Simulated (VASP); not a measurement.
Given:

```
CELL_PARAMETERS angstrom
      1.97657    -3.42351     0.00000
      1.97657     3.42351     0.00000
      0.00000     0.00000     5.40543
ATOMIC_POSITIONS crystal
  Mn 0.00000 0.00000 0.50000
  Mn 0.00000 0.00000 0.00000
  Sb 0.33333 0.66667 0.25000
  Sb 0.66667 0.33333 0.75000
```
Starting moments (μB, in the order of the record's atoms Mn Mn Sb Sb): 2.8 2.8 -0.1 -0.1.

Calculation: PBEsol GGA, VASP's PBE PAW potentials (set 64) (plane waves; VASP). Settings: 480 eV cut-off, 8×8×6 Γ-centred mesh, first-order Methfessel-Paxton smearing of 0.10 eV, potentials Mn_pv Sb.

Unless said otherwise, spin-orbit coupling is left out, though it shifts the bands of the heavy elements here.

What does the run give for the cell moment, energy per atom (σ→0), pressure, band gap (on the k-mesh) with the smallest direct gap where there is one?

| Item | Value |
|---|---|
| band gap (on the k-mesh) | none (metal, semimetal or under 0.01 eV) |
| cell moment | 5.48 μB |
| energy per atom (σ→0) | -7.120 eV/atom |
| pressure | 2.01 GPa |

Give the moment on each site (PAW-sphere projection).

```json
[
 {"site": "Mn1", "moment (μB)": "2.76"},
 {"site": "Mn2", "moment (μB)": "2.76"},
 {"site": "Sb3", "moment (μB)": "-0.10"},
 {"site": "Sb4", "moment (μB)": "-0.10"}
]
```

Total energies compare only between runs with the same potentials, cut-off and functional.

The compound is MnSb in the NiAs type structure. It was relaxed first under an external pressure of 2 GPa.
